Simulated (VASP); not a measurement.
# TaPbO4 (P1) in VASP: relaxation of cell and atoms with PBE

Aim: the relaxation of cell and atoms of TaPbO4 with PBE.

Program: VASP 6.6.1. These are calculated values, not measurements. Logs are shortened: lines on timing, memory, paths and dates and some standing lists are left out, and cuts for length are marked.

### Step 1. The crystal as given

The typed cell holds 12 atoms: a = 5.101 Å, b = 5.997 Å, c = 5.310 Å, α = 91.72°, β = 92.58°, γ = 87.32°.

The cell was built by a generator and needn't be a form met in nature.

### Step 2. Relaxation of cell and atoms, PBE

The input, INCAR:

```
ALGO = Fast
EDIFF = 1E-5
EDIFFG = -0.03
ENCUT = 520
GGA = PE
IBRION = 2
ISIF = 3
ISMEAR = 0
ISYM = 0
KPAR = 4
LASPH = True
LCHARG = False
LREAL = Auto
LWAVE = False
NELM = 80
NSW = 110
PREC = Normal
SIGMA = 0.15
```

The input, KPOINTS:

```
k-points
0
Gamma
  5 4 4
```

The input, POSCAR:

```
TaPbO4
1.0
    5.0990790100      0.1206014800      0.0105991300
    0.1392180300      5.9944568200     -0.0828736300
   -0.2481666700     -0.0802471000      5.3031260600
Ta Pb O
2 2 8
Direct
    0.9849024300      0.1666255700      0.2514722600
    0.0188595000      0.8233702000      0.7474931400
    0.5194023800      0.2999884100      0.7410387200
    0.5075516500      0.6895064500      0.2453871000
    0.7491749300      0.3848875200      0.1075310900
    0.2393200500      0.3824840000      0.3813925700
    0.8008812800      0.0772777400      0.5430105000
    0.2147582400      0.0761919600      0.9588599000
    0.2598193800      0.6247258500      0.8733750400
    0.7477868000      0.6390164600      0.6126855100
    0.1964728300      0.8976618700      0.4374646700
    0.7849573600      0.9083526100      0.0398239800
```

Potentials or basis: VASP PAW PBE potentials, release 64 (Ta_pv, Pb_d, O).

Run with:

```
$ cat potpaw_PBE.64/Ta_pv/POTCAR potpaw_PBE.64/Pb_d/POTCAR potpaw_PBE.64/O/POTCAR > POTCAR
$ mpirun -np 4 vasp_std > vasp.out
```

OUTCAR:

```text
EDIFF = 1E-5
   EDIFFG = -0.03
   ENCUT = 520
   GGA = PE
   IBRION = 2
   ISIF = 3
   ISMEAR = 0
   ISYM = 0
   LASPH = True
   LREAL = Auto
   NELM = 80
   NSW = 110
   PREC = Normal

 ion  position               nearest neighbor table
   1  0.985  0.167  0.251-   5 1.89   7 1.95   6 1.96   8 2.03  11 2.14  12 2.15   2 3.33   2 3.38
                             3 3.60   3 3.65   3 3.78   4 3.82   4 3.84
   2  0.019  0.823  0.747-   9 1.79  10 1.91  11 1.99  12 2.04   8 2.12   7 2.14   1 3.33   1 3.38
                             4 3.63   3 3.74   4 3.74   4 3.77
   3  0.519  0.300  0.741-   7 2.20   5 2.28   6 2.38   9 2.41   8 2.45  10 2.52   4 3.50   4 3.57
                             1 3.60   1 3.65   2 3.74   1 3.78
   4  0.508  0.690  0.245-  11 2.24   5 2.28  10 2.28  12 2.31   9 2.33   6 2.49   3 3.50   3 3.57
                             2 3.63   2 3.74   2 3.77   1 3.82   1 3.84
   5  0.749  0.385  0.108-   1 1.89   4 2.28   3 2.28
   6  0.239  0.382  0.381-   1 1.96   3 2.38   4 2.49
   7  0.801  0.077  0.543-   1 1.95   2 2.14   3 2.20
   8  0.215  0.076  0.959-   1 2.03   2 2.12   3 2.45
   9  0.260  0.625  0.873-   2 1.79   4 2.33   3 2.41
  10  0.748  0.639  0.613-   2 1.91   4 2.28   3 2.52
  11  0.196  0.898  0.437-   2 1.99   1 2.14   4 2.24
  12  0.785  0.908  0.040-   2 2.04   1 2.15   4 2.31

IMPORTANT INFORMATION: All symmetrisations will be switched off!
NOSYMM: (Re-)initialisation of all symmetry stuff for point group C_1.

----------------------------------------------------------------------------------------

                                     Primitive cell

  volume of cell :     161.9916

  direct lattice vectors                    reciprocal lattice vectors
     5.099079010  0.120601480  0.010599130     0.196199693 -0.004430626  0.009114375
     0.139218030  5.994456820 -0.082873630    -0.003953386  0.166944969  0.002341214
    -0.248166670 -0.080247100  5.303126060    -0.000453917  0.002617757  0.188586394

  length of vectors
     5.100516034  5.996645918  5.309535978     0.196461247  0.167008183  0.188605108

  position of ions in fractional coordinates (direct lattice)
     0.984902430  0.166625570  0.251472260
     0.018859500  0.823370200  0.747493140
     0.519402380  0.299988410  0.741038720
     0.507551650  0.689506450  0.245387100
     0.749174930  0.384887520  0.107531090
     0.239320050  0.382484000  0.381392570
     0.800881280  0.077277740  0.543010500
     0.214758240  0.076191960  0.958859900
     0.259819380  0.624725850  0.873375040
     0.747786800  0.639016460  0.612685510
     0.196472830  0.897661870  0.437464670
     0.784957360  0.908352610  0.039823980

[... 112 lines left out ...]
   LHFCALC =     F    Hartree Fock is set to
   AEXX    =    0.0000 exact exchange contribution
   IVDW    =     0    specifies the selected vdW correction
   LEPSILON=     F    determine dielectric tensor
   LRPA    =     F    only Hartree local field effects (RPA)
 conjugate gradient relaxation of ions
 non-spin polarized calculation
 RMM-DIIS sequential band-by-band and
 Gauss-broadening in eV      SIGMA  =   0.15
  energy-cutoff  :      520.00
  volume of cell :      161.99
 maximum number of plane-waves:      4381
   NGX = 19   NGY = 23   NGZ = 19

--------------------------------------- Ionic step        1  -------------------------------------------

 number of electron      97.9999969 magnetization

 Free energy of the ion-electron system (eV)
  ---------------------------------------------------
  ext. energy  EPLUGINS =         0.00000000
  ---------------------------------------------------
  free energy    TOTEN  =       -94.21845095 eV

  energy without entropy =      -94.17597195  energy(sigma->0) =      -94.19721145

------------------------ aborting loop because EDIFF is reached ----------------------------------------

  FORCE on cell =-STRESS in cart. coord.  units (eV):
  Direction    XX          YY          ZZ          XY          YZ          ZX
  --------------------------------------------------------------------------------------
  -------------------------------------------------------------------------------------
  Total        7.3488682      6.8687059      7.5613149     -8.9320120     -0.3320114      0.4498313
  in kB       72.6839364     67.9348941     74.7851395    -88.3420112     -3.2837570      4.4490540
  external PRESSURE =      71.8013233 kB  Pullay stress =       0.0000000 kB
[... 119 lines left out ...]
  FREE ENERGIE OF THE ION-ELECTRON SYSTEM (eV)
  ---------------------------------------------------
  free  energy   TOTEN  =       -94.7028714010 eV

  energy  without entropy=      -94.6592927262  energy(sigma->0) =      -94.68108206

[... ionic steps 4 to 43 ...]

--------------------------------------- Ionic step       44  -------------------------------------------

 number of electron      98.0000030 magnetization

------------------------ aborting loop because EDIFF is reached ----------------------------------------
[... 87 lines left out ...]
--------------------------------------- Ionic step       46  -------------------------------------------

 number of electron      98.0000028 magnetization

 Free energy of the ion-electron system (eV)
  ---------------------------------------------------
  ext. energy  EPLUGINS =         0.00000000
  ---------------------------------------------------
  free energy    TOTEN  =       -95.06607953 eV

  energy without entropy =      -95.06459350  energy(sigma->0) =      -95.06533652

 E-fermi :   3.8906     XC(G=0): -10.5509

 val. band max:        3.7207458848   @ k =   0.4000  -0.0000  -0.0000
 cond. band min:       4.0341206672   @ k =  -0.0000   0.0000   0.5000
 fundamental gap:      0.3133747824
 Fermi energy:         3.8906214611

 k-point     1 :       0.0000    0.0000    0.0000
  band No.  band energies     occupation
      1     -31.2712      2.00000
      2     -31.2334      2.00000
      3     -31.1949      2.00000
      4     -31.0224      2.00000
      5     -30.9604      2.00000
      6     -30.9503      2.00000
[... 1453 lines left out ...]
     57       9.2122      0.00000
     58       9.2594      0.00000

 [... further k-points ...]

------------------------ aborting loop because EDIFF is reached ----------------------------------------

  FORCE on cell =-STRESS in cart. coord.  units (eV):
  Direction    XX          YY          ZZ          XY          YZ          ZX
  --------------------------------------------------------------------------------------
  -------------------------------------------------------------------------------------
  Total       -0.0166752      0.0514047     -0.0011856      0.0065286     -0.0041486      0.0284614
  in kB       -0.1584835      0.4885585     -0.0112679      0.0620491     -0.0394286      0.2705020
  external PRESSURE =       0.1062691 kB  Pullay stress =       0.0000000 kB
[... 27 lines left out ...]
  FREE ENERGIE OF THE ION-ELECTRON SYSTEM (eV)
  ---------------------------------------------------
  free  energy   TOTEN  =       -95.0660795312 eV

  energy  without entropy=      -95.0645934998  energy(sigma->0) =      -95.06533652

 reached required accuracy - stopping structural energy minimisation
```

It took 19 min on 4 MPI ranks of Intel Xeon Platinum 8259CL at 2.50GHz (Skylake/Cascade Lake), shared host; peak memory 0.35 GiB.

Results:

| Item | Value |
| --- | --- |
| Free energy | -95.0661 eV |
| Relaxed volume | 14.05 Å³/atom |
| Relaxed cell | a = 5.201 Å, b = 6.017 Å, c = 5.391 Å, α = 90.01°, β = 92.53°, γ = 89.82° |
| Space group after relaxing (to 0.05 Å) | P2 (No. 3) |
| Energy gained by relaxing | 70.6 meV/atom |
| Ionic steps | 46 |
| Pressure after relaxing | 0.0 GPa |
| Largest force after relaxing | 0.028 eV/Å |
| Band gap on the k mesh | 0.31 eV, indirect (least direct gap 0.89 eV) |

Forces in eV/Å, atoms in the order of the input:
```
Ta   0.023 -0.016  0.004
Ta   0.017 -0.013  0.002
Pb  -0.012  0.011 -0.007
Pb  -0.016  0.016 -0.001
O   -0.013  0.006  0.003
O    0.011  0.007 -0.016
O    0.006  0.015  0.004
O    0.000  0.007  0.000
O   -0.005 -0.006 -0.002
O   -0.005 -0.001  0.000
O   -0.005 -0.006  0.012
O    0.001 -0.019  0.000
```

The path:
```
step  energy change (eV)  largest force (eV/Å)  pressure (GPa)  volume (Å³)
   1              0.0000                2.5247            7.18       161.99
   3             -0.4844                1.1710           -1.34       168.35
   5             -0.6061                0.8983            0.43       168.30
   7             -0.6741                0.6403            0.25       168.95
   9             -0.7049                0.4730           -0.57       169.74
  11             -0.7256                0.3904            0.31       169.02
  13             -0.7416                0.2596           -0.22       169.02
  15             -0.7524                0.3803            0.22       168.41
  17             -0.7741                0.3554            0.40       168.16
  19             -0.7791                0.4344            0.51       168.03
  21             -0.8018                0.3678           -0.35       168.52
  23             -0.8219                0.2572            0.20       168.10
  25             -0.8303                0.2160            0.14       168.20
  27             -0.8343                0.2001           -0.08       168.46
  29             -0.8401                0.1728            0.02       168.43
  31             -0.8442                0.1143            0.11       168.46
  33             -0.8456                0.0777           -0.12       168.66
  35             -0.8465                0.0691            0.04       168.54
  37             -0.8471                0.0440            0.00       168.57
  39             -0.8471                0.0479           -0.03       168.58
  41             -0.8474                0.0365           -0.01       168.59
  43             -0.8474                0.0534           -0.02       168.59
  45             -0.8474                0.0479           -0.01       168.59
  46             -0.8476                0.0284            0.01       168.58
```

Final structure:
```yaml
crystal:
  lattice:
    - [5.20132, 0.00869, 0.01223]
    - [0.00840, 6.01739, 0.00011]
    - [-0.25041, -0.00068, 5.38553]
  atoms:
    - { symbol: Ta, position: [0.00250, 0.17637, 0.24511] }
    - { symbol: Ta, position: [0.00098, 0.82791, 0.74522] }
    - { symbol: Pb, position: [0.50118, 0.28830, 0.74560] }
    - { symbol: Pb, position: [0.50203, 0.68249, 0.24493] }
    - { symbol: O, position: [0.75069, 0.38384, 0.13096] }
    - { symbol: O, position: [0.25360, 0.38282, 0.35970] }
    - { symbol: O, position: [0.83238, 0.08453, 0.54402] }
    - { symbol: O, position: [0.17090, 0.08524, 0.94527] }
    - { symbol: O, position: [0.25367, 0.63386, 0.89666] }
    - { symbol: O, position: [0.75202, 0.63293, 0.59322] }
    - { symbol: O, position: [0.22622, 0.89579, 0.44070] }
    - { symbol: O, position: [0.77771, 0.89602, 0.04816] }
```

Levels at points of the mesh, in eV from the valence-band top:
```tsv
k point	band 45	band 46	band 47	band 48	band 49	band 50	band 51	band 52	band 53	band 54
(0.00, 0.00, 0.00)	-1.61	-1.57	-1.46	-1.16	-0.81	0.44	3.48	3.50	3.70	4.37
(0.00, 0.50, 0.00)	-1.77	-1.71	-1.38	-1.32	-0.55	1.01	3.20	3.64	3.77	4.35
(0.00, 0.00, 0.50)	-1.61	-1.60	-1.37	-1.35	-0.58	0.31	3.46	3.53	3.94	4.03
(0.00, 0.50, 0.50)	-1.74	-1.61	-1.57	-1.38	-0.34	0.67	3.50	3.73	3.86	4.03
```

Caveat: spin-orbit coupling is left out, which as a rule narrows the gap of such compounds by several tenths of an eV; an odd mesh through Γ misses points on the zone boundary, where band edges often lie.
